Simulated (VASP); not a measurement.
These are PBE GGA, VASP's PBE PAW potentials (set 64) (plane waves; VASP) values and carry that method's errors.

Input for VASP

**POSCAR**
```
Sn
1
    0.0000000000     3.2589708165     3.2589708165
    3.2589708165     0.0000000000     3.2589708165
    3.2589708165     3.2589708165     0.0000000000
Sn
2
Direct
  0.0000000000   0.0000000000   0.0000000000
  0.2500000000   0.2500000000   0.2500000000
```

**KPOINTS**
```
Automatic mesh
0
Gamma
10 10 10
0 0 0
```

### INCAR
```
# general
SYSTEM  = Sn
PREC    = Accurate
ENCUT   = 520   # plane-wave cut-off (eV)
LREAL   = .FALSE.
LASPH   = .TRUE.   # aspherical one-centre terms

# electronic loop
EDIFF   = 1E-7
NELM    = 100
ALGO    = Normal   # blocked Davidson
LMAXMIX = 4   # l cut-off of mixed one-centre charges

# smearing
ISMEAR  = 1
SIGMA   = 0.1   # width (eV)

# functional
GGA     = PE

# ions
ISIF    = 2

# output
LWAVE   = .FALSE.
LCHARG  = .FALSE.
```

POTCAR, in this order: Sn_d (PBE.64 set). Program: vasp_std.

Unless said otherwise, spin-orbit coupling is left out, though it shifts the bands of the heavy elements here.

Q: Predict the energy per atom (σ→0), pressure, band gap (on the k-mesh).

A: 
* **energy per atom (σ→0)**: -3.828 eV/atom
* **band gap (on the k-mesh)**: none (metal, semimetal or under 0.01 eV)
* **pressure**: 2.52 GPa

OSZICAR:
```
...
DAV:   7    -0.765435621511E+01    0.19649E-01   -0.50507E-02  1844   0.254E+00    0.169E-01
DAV:   8    -0.765611266875E+01   -0.17565E-02   -0.52779E-03  1804   0.924E-01    0.608E-02
DAV:   9    -0.765654993424E+01   -0.43727E-03   -0.63441E-04  2062   0.162E-01    0.171E-02
DAV:  10    -0.765656015735E+01   -0.10223E-04   -0.35299E-05  2012   0.603E-02    0.584E-03
DAV:  11    -0.765656439276E+01   -0.42354E-05   -0.88157E-06  1748   0.182E-02    0.192E-03
DAV:  12    -0.765656463846E+01   -0.24570E-06   -0.21060E-07  1452   0.363E-03    0.616E-04
DAV:  13    -0.765656461377E+01    0.24688E-07   -0.42468E-08  1310   0.174E-03
   1 F= -.76565646E+01 E0= -.76565698E+01  d E =0.154798E-04
```

The compound is Sn in the diamond structure, grey tin, stable below 13 °C. This cell is one point of a volume scan, at 0.94 of the reference volume.
